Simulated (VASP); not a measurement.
Cost and result of VASP (PAW) for the bulk modulus of CuI (zinc blende). Static lattice, third-order Birch-Murnaghan fit over five volumes. The cost counts the five points of the equation of state, with the same mesh and cut-off at every level. With PBE it took about 50 core-seconds. Costs are core time on shared hosts, one run each; read them as rough ratios.

```
level   k-mesh  cut-off (eV)  bulk modulus (GPa)         cost over PBE
------  ------  ------------  ------------------  --------------------
LDA      8×8×8           520                56.2  within a factor of 2
PBE      8×8×8           520                38.9             reference
PBEsol   8×8×8           520                 ___  within a factor of 2
r2SCAN   8×8×8           520                43.8         about 3 times
SCAN     8×8×8           520                 ___                   ___
```

Question: Fill in the missing entries.

Answer: 
- PBEsol, bulk modulus (GPa): 49.0
- SCAN, bulk modulus (GPa): 44.0
- SCAN, cost over PBE: about 4 times

Left out are levels that failed, ran on another kind of processor or have no fit band path; at most nine are shown.

The compound is CuI in the zinc blende structure.
